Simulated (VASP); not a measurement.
# Cs4Ca3SbF12 (a cell with a defect) in VASP: single point with PBEsol

Aim: the single point of Cs4Ca3SbF12 (a cell with a defect) with PBEsol.

Program: VASP 6.6.1. These are calculated values, not measurements. Logs are shortened: lines on timing, memory, paths and dates and some standing lists are left out, and cuts for length are marked.

### 1 The cell of the first run

The cell holds a defect, 40 atoms: a = 8.989 Å, b = 8.989 Å, c = 8.989 Å, α = 90.00°, β = 90.00°, γ = 90.00°.

### 2 Single point, PBEsol

Input file INCAR:

```
SYSTEM = Cs4Ca3SbF12
PREC = Accurate
ENCUT = 520
EDIFF = 1E-6
ISMEAR = -1
SIGMA = 0.05
LREAL = Auto
LASPH = .True.
NELM = 80
ALGO = Normal
ISIF = 2
LWAVE = .False.
LCHARG = .False.
GGA = PS
ISYM = 0
NBANDS = 181
```

Input file KPOINTS:

```
Automatic mesh
0
Gamma
  1 1 1
  0.25 0.25 0.25
```

Input file POSCAR:

```
Cs4Ca3SbF12
1.0
    8.9888280000      0.0000000000      0.0000000000
    0.0000000000      8.9888280000      0.0000000000
    0.0000000000      0.0000000000      8.9888280000
Cs Sb Ca F
8 2 6 24
Direct
    0.9777210000      0.9868290000      0.9930490000
    0.9983140000      0.0125450000      0.5060830000
    0.9828140000      0.5108090000      0.0123680000
    0.0204340000      0.4651840000      0.4814720000
    0.5235970000      0.9871590000      0.9940000000
    0.5023190000      0.0141500000      0.5048270000
    0.5189930000      0.5086730000      0.0122510000
    0.4762120000      0.4633970000      0.4746810000
    0.2511980000      0.2129020000      0.1867090000
    0.2499770000      0.7409760000      0.7548390000
    0.2509280000      0.2449970000      0.7807940000
    0.2505200000      0.7673680000      0.2562680000
    0.7522090000      0.2421880000      0.2439300000
    0.7504380000      0.2509770000      0.7499090000
    0.7503460000      0.7480760000      0.2570260000
    0.7485180000      0.7432000000      0.7411830000
    0.2499900000      0.3761210000      0.9913720000
    0.2478400000      0.2328990000      0.5462020000
    0.2574880000      0.7680920000      0.0101770000
    0.2534670000      0.7599020000      0.5238320000
    0.7521170000      0.2505240000      0.9970690000
    0.7511380000      0.2466430000      0.4961640000
    0.7495920000      0.7455340000      0.9968550000
    0.7476990000      0.7498920000      0.5001920000
    0.9967310000      0.2227450000      0.2150500000
    0.9993420000      0.2440590000      0.7686250000
    0.9987400000      0.7638690000      0.2506550000
    0.0005660000      0.7471130000      0.7375310000
    0.5086950000      0.2223850000      0.2143330000
    0.5018950000      0.2426340000      0.7675950000
    0.5015980000      0.7588180000      0.2526600000
    0.4923400000      0.7472980000      0.7411590000
    0.2496700000      0.0035580000      0.3177110000
    0.2532860000      0.9813690000      0.7550630000
    0.2423270000      0.5374130000      0.2736940000
    0.2562210000      0.5005650000      0.7155530000
    0.7507340000      0.9955800000      0.2500780000
    0.7495060000      0.9954010000      0.7459240000
    0.7520090000      0.4943000000      0.2521580000
    0.7484190000      0.4985090000      0.7514420000
```

Potentials or basis: VASP PAW PBE potentials, release 64 (Cs_sv, Sb, Ca_sv, F).

Launch:

```sh
> cat potpaw_PBE.64/Cs_sv/POTCAR potpaw_PBE.64/Sb/POTCAR potpaw_PBE.64/Ca_sv/POTCAR potpaw_PBE.64/F/POTCAR > POTCAR
> mpirun -np 1 vasp_std > vasp.out
```

OUTCAR:

```text
SYSTEM = Cs4Ca3SbF12
   PREC = Accurate
   ENCUT = 520
   EDIFF = 1E-6
   ISMEAR = -1
   LREAL = Auto
   LASPH = .True.
   NELM = 80
   ISIF = 2
   GGA = PS
   ISYM = 0

 ion  position               nearest neighbor table
   1  0.978  0.987  0.993-
   2  0.998  0.013  0.506-
   3  0.983  0.511  0.012-
   4  0.020  0.465  0.481-
   5  0.524  0.987  0.994-
   6  0.502  0.014  0.505-
   7  0.519  0.509  0.012-
   8  0.476  0.463  0.475-
   9  0.251  0.213  0.187-  33 2.22  17 2.29  25 2.30  29 2.33
  10  0.250  0.741  0.755-  20 2.08  34 2.16  32 2.18  36 2.19  28 2.25  19 2.31
  11  0.251  0.245  0.781-  18 2.11  17 2.23  30 2.26  26 2.26  36 2.37  34 2.38
  12  0.251  0.767  0.256-  35 2.07  33 2.19  19 2.21  31 2.26  27 2.26  20 2.41
  13  0.752  0.242  0.244-  29 2.21  37 2.22  25 2.22  21 2.22  39 2.27  22 2.27
  14  0.750  0.251  0.750-  21 2.22  40 2.23  30 2.24  26 2.24  22 2.28  38 2.30
  15  0.750  0.748  0.257-  24 2.19  37 2.23  27 2.24  31 2.24  39 2.28  23 2.34
  16  0.749  0.743  0.741-  24 2.17  40 2.20  28 2.27  38 2.27  23 2.30  32 2.30
  17  0.250  0.376  0.991-  11 2.23   9 2.29
  18  0.248  0.233  0.546-  11 2.11
  19  0.257  0.768  0.010-  12 2.21  10 2.31
  20  0.253  0.760  0.524-  10 2.08  12 2.41
  21  0.752  0.251  0.997-  13 2.22  14 2.22
  22  0.751  0.247  0.496-  13 2.27  14 2.28
  23  0.750  0.746  0.997-  16 2.30  15 2.34
  24  0.748  0.750  0.500-  16 2.17  15 2.19
[... 8 lines left out ...]
  33  0.250  0.004  0.318-  12 2.19   9 2.22
  34  0.253  0.981  0.755-  10 2.16  11 2.38
  35  0.242  0.537  0.274-  12 2.07
  36  0.256  0.501  0.716-  10 2.19  11 2.37
  37  0.751  0.996  0.250-  13 2.22  15 2.23
  38  0.750  0.995  0.746-  16 2.27  14 2.30
  39  0.752  0.494  0.252-  13 2.27  15 2.28
  40  0.748  0.499  0.751-  16 2.20  14 2.23

IMPORTANT INFORMATION: All symmetrisations will be switched off!
NOSYMM: (Re-)initialisation of all symmetry stuff for point group C_1.

----------------------------------------------------------------------------------------

                                     Primitive cell

  volume of cell :     726.2886

  direct lattice vectors                    reciprocal lattice vectors
     8.988828000  0.000000000  0.000000000     0.111249208  0.000000000  0.000000000
     0.000000000  8.988828000  0.000000000     0.000000000  0.111249208  0.000000000
     0.000000000  0.000000000  8.988828000     0.000000000  0.000000000  0.111249208

  length of vectors
     8.988828000  8.988828000  8.988828000     0.111249208  0.111249208  0.111249208

  position of ions in fractional coordinates (direct lattice)
     0.977721000  0.986829000  0.993049000
     0.998314000  0.012545000  0.506083000
     0.982814000  0.510809000  0.012368000
     0.020434000  0.465184000  0.481472000
     0.523597000  0.987159000  0.994000000
     0.502319000  0.014150000  0.504827000
[... 32 lines left out ...]
     0.752009000  0.494300000  0.252158000
     0.748419000  0.498509000  0.751442000

  ion indices of the primitive-cell ions
   primitive index   ion index
                 1           1
                 2           2
                 3           3
                 4           4
                 5           5
                 6           6
[... 32 lines left out ...]
                39          39
                40          40

----------------------------------------------------------------------------------------

 KPOINTS: Automatic mesh

Automatic generation of k-mesh.
 Grid dimensions read from file:
 generate k-points for:    1    1    1

 Generating k-lattice:

  Cartesian coordinates                     Fractional coordinates (reciprocal lattice)
     0.111249208  0.000000000  0.000000000     1.000000000  0.000000000  0.000000000
     0.000000000  0.111249208  0.000000000     0.000000000  1.000000000  0.000000000
     0.000000000  0.000000000  0.111249208     0.000000000  0.000000000  1.000000000

  Length of vectors
     0.111249208  0.111249208  0.111249208

  Shift w.r.t. Gamma in fractional coordinates (k-lattice)
     0.250000000  0.250000000  0.250000000

 Subroutine IBZKPT returns following result:
 ===========================================

 Found      4 irreducible k-points:

 Following reciprocal coordinates:
            Coordinates               Weight
  0.250000  0.250000  0.250000      2.000000
 -0.250000  0.250000  0.250000      2.000000
 -0.250000 -0.250000  0.250000      2.000000
  0.250000 -0.250000  0.250000      2.000000
   k-points           NKPTS =      4   k-points in BZ     NKDIM =      4   number of bands    NBANDS=    181
   number of dos      NEDOS =    301   number of ions     NIONS =     40
   total plane-waves  NPLWV = 343000
   dimension x,y,z NGX =    70 NGY =   70 NGZ =   70
   dimension x,y,z NGXF=   140 NGYF=  140 NGZF=  140
   ions per type =               8   2   6  24
   NGX,Y,Z   is equivalent  to a cutoff of  12.95, 12.95, 12.95 a.u.
   NGXF,Y,Z  is equivalent  to a cutoff of  25.89, 25.89, 25.89 a.u.
 SYSTEM =  Cs4Ca3SbF12
   PREC   = accura    normal or accurate (medium, high low for compatibility)
   ISTART =      0    job   : 0-new  1-cont  2-samecut
   ICHARG =      2    charge: 1-file 2-atom 10-const
   ISPIN  =      1    spin polarized calculation?
   LNONCOLLINEAR =      F non collinear calculations
   LSORBIT =      F    spin-orbit coupling
   LASPH  =      T    aspherical Exc in radial PAW
   ENCUT  =  520.0 eV  38.22 Ry    6.18 a.u.  16.71 16.71 16.71*2*pi/ulx,y,z
   NELM   =     80;   NELMIN=  2; NELMDL= -5     # of ELM steps
   EDIFF  = 0.1E-05   stopping-criterion for ELM
   LREAL  =      T    real-space projection
   EDIFFG = 0.1E-04   stopping-criterion for IOM
   NSW    =      0    number of steps for IOM
   IBRION =     -1    ionic relax: 0-MD 1-quasi-New 2-CG
   NFREE  =      0    steps in history (QN), initial steepest desc. (CG)
   ISIF   =      2    stress and relaxation
   ISYM   =      0    0-nonsym 1-usesym 2-fastsym
   POTIM  = 0.5000    time-step for ionic-motion
   TEBEG  =    0.0;   TEEND  =   0.0 temperature during run
   PSTRESS=    0.0 pullay stress
   NELECT =     310.0000    total number of electrons
   NUPDOWN=      -1.0000    fix difference up-down
   EMIN   =  10.00;   EMAX   =-10.00  energy-range for DOS
   EFERMI =   0.00;   METHOD = LEGACY
   ISMEAR =    -1;   SIGMA  =   0.05  broadening in eV -4-tet -1-fermi 0-gaus
   EFERMI_NEDOS =   21; number of points for ismear=-14 and -15
   IALGO  =     38    algorithm
   IMIX   =      4    mixing-type and parameters
     AMIX     =   0.40;   BMIX     =  1.00
     AMIX_MAG =   1.60;   BMIX_MAG =  1.00
  volume/ion in A,a.u.               =      18.16       122.53
  Fermi-wavevector in a.u.,A,eV,Ry     =   1.232610  2.329295 20.671702  1.519327
  Thomas-Fermi vector in A             =   2.367373
   LORBIT       =      0    0 simple, 1 ext, 2 COOP (PROOUT), +10 PAW based schemes
   GGA     = PS    functional components
   LHFCALC =     F    Hartree Fock is set to
   AEXX    =    0.0000 exact exchange contribution
   IVDW    =     0    specifies the selected vdW correction
   LEPSILON=     F    determine dielectric tensor
   LRPA    =     F    only Hartree local field effects (RPA)
 non-spin polarized calculation
  energy-cutoff  :      520.00
  volume of cell :      726.29
 maximum number of plane-waves:     19552
 NGX is ok and might be reduce to    70
   NGX = 33   NGY = 33   NGZ = 33

 number of electron     310.0000015 magnetization

 Free energy of the ion-electron system (eV)
  ---------------------------------------------------
  ext. energy  EPLUGINS =         0.00000000
  ---------------------------------------------------
  free energy    TOTEN  =      -200.85372318 eV

  energy without entropy =     -200.85372223  energy(sigma->0) =     -200.85372270

 E-fermi :   4.3100     XC(G=0):  -9.5391

 val. band max:        3.5594865457   @ k =   0.2500  -0.2500   0.2500
 cond. band min:       5.0639556466   @ k =   0.2500   0.2500   0.2500
 fundamental gap:      1.5044691009
 Fermi energy:         4.3099580553

 k-point     1 :       0.2500    0.2500    0.2500
  band No.  band energies     occupation
      1     -37.0170      2.00000
      2     -36.7952      2.00000
      3     -36.7298      2.00000
      4     -36.7153      2.00000
      5     -36.5565      2.00000
      6     -36.4494      2.00000
[... 159 lines left out ...]
    166       7.4710      0.00000
    167       7.4905      0.00000

 k-point     2 :      -0.2500    0.2500    0.2500
  band No.  band energies     occupation
      1     -37.0170      2.00000
      2     -36.7952      2.00000
      3     -36.7298      2.00000
      4     -36.7153      2.00000
      5     -36.5565      2.00000
      6     -36.4494      2.00000
[... 159 lines left out ...]
    166       7.4581      0.00000
    167       7.4879      0.00000

 k-point     3 :      -0.2500   -0.2500    0.2500
  band No.  band energies     occupation
      1     -37.0170      2.00000
      2     -36.7952      2.00000
      3     -36.7298      2.00000
      4     -36.7153      2.00000
      5     -36.5565      2.00000
      6     -36.4494      2.00000
[... 159 lines left out ...]
    166       7.4677      0.00000
    167       7.4919      0.00000

 k-point     4 :       0.2500   -0.2500    0.2500
  band No.  band energies     occupation
      1     -37.0170      2.00000
      2     -36.7952      2.00000
      3     -36.7298      2.00000
      4     -36.7153      2.00000
      5     -36.5565      2.00000
      6     -36.4494      2.00000
[... 159 lines left out ...]
    166       7.4646      0.00000
    167       7.4904      0.00000
 [bands above 167 left out]

------------------------ aborting loop because EDIFF is reached ----------------------------------------

  FORCE on cell =-STRESS in cart. coord.  units (eV):
  Direction    XX          YY          ZZ          XY          YZ          ZX
  --------------------------------------------------------------------------------------
  -------------------------------------------------------------------------------------
  Total        7.7185018     10.5411029      8.8983850     -0.2280349     -0.2241574     -0.0965522
  in kB       17.0268529     23.2534516     19.6296503     -0.5030401     -0.4944864     -0.2129921
  external PRESSURE =      19.9699849 kB  Pullay stress =       0.0000000 kB

 VOLUME and BASIS-vectors are now :
 -----------------------------------------------------------------------------
  energy-cutoff  :      520.00
  volume of cell :      726.29
      direct lattice vectors                 reciprocal lattice vectors
     8.988828000  0.000000000  0.000000000     0.111249208  0.000000000  0.000000000
     0.000000000  8.988828000  0.000000000     0.000000000  0.111249208  0.000000000
     0.000000000  0.000000000  8.988828000     0.000000000  0.000000000  0.111249208

 POSITION                                       TOTAL-FORCE (eV/Angst)
 -----------------------------------------------------------------------------------
      8.78857      8.87044      8.92635         0.011004     -0.004723     -0.002097
      8.97367      0.11276      4.54909        -0.002198     -0.000721      0.002824
      8.83435      4.59157      0.11117        -0.014298      0.006549      0.002896
      0.18368      4.18146      4.32787        -0.011308      0.007835     -0.004491
      4.70652      8.87340      8.93490         0.002403     -0.000390     -0.000101
      4.51526      0.12719      4.53780        -0.000812     -0.005968      0.003867
[... 32 lines left out ...]
      6.75968      4.44318      2.26660        -0.003580     -0.004787      0.005753
      6.72741      4.48101      6.75458         0.003751     -0.010708     -0.001544
 -----------------------------------------------------------------------------------
    total drift:                               -0.008205     -0.004916      0.000117

  FREE ENERGIE OF THE ION-ELECTRON SYSTEM (eV)
  ---------------------------------------------------
  free  energy   TOTEN  =      -200.8537231758 eV

  energy  without entropy=     -200.8537222267  energy(sigma->0) =     -200.85372270
```

Wall time 16 min (1 thread of AMD EPYC 7R43 (Zen 3), shared host); peak memory 0.86 GiB.

Results:

- Free energy: -200.8537 eV
- Pressure: 2.0 GPa
- Largest force: 0.112 eV/Å
- Band gap on the k mesh: 1.50 eV

Forces in eV/Å, atoms in the order of the input:
```
Cs   0.011 -0.005 -0.002
Cs  -0.002 -0.001  0.003
Cs  -0.014  0.007  0.003
Cs  -0.011  0.008 -0.004
Cs   0.002  0.000  0.000
Cs  -0.001 -0.006  0.004
Cs   0.010  0.005 -0.007
Cs   0.016  0.002 -0.010
Sb  -0.011  0.027  0.036
Sb  -0.007 -0.005  0.007
Ca   0.002 -0.039  0.040
Ca  -0.003  0.031  0.014
Ca   0.008  0.015  0.029
Ca  -0.002 -0.018 -0.032
Ca   0.000 -0.021 -0.016
Ca  -0.010  0.018  0.017
F    0.005 -0.023  0.096
F    0.006 -0.023 -0.085
F   -0.009  0.009 -0.111
F   -0.005 -0.019  0.035
F   -0.004  0.001 -0.002
F    0.000  0.009 -0.003
F    0.001  0.001  0.003
F   -0.001 -0.004 -0.006
F    0.094 -0.006 -0.011
F    0.012  0.001  0.003
F   -0.001 -0.001  0.001
F    0.111 -0.003  0.010
F   -0.104 -0.004 -0.007
F   -0.011  0.002  0.011
F   -0.002 -0.005  0.004
F   -0.087 -0.002  0.009
F    0.007  0.103 -0.040
F   -0.005 -0.060  0.011
F    0.009 -0.089 -0.011
F   -0.002  0.106  0.003
F   -0.001  0.003 -0.004
F   -0.002  0.002  0.006
F   -0.004 -0.005  0.006
F    0.004 -0.011 -0.002
```

Caveat: the PAW data sets were made with another functional, which shifts forces and pressure a little; spin-orbit coupling is left out, which moves the levels of the heavy elements.
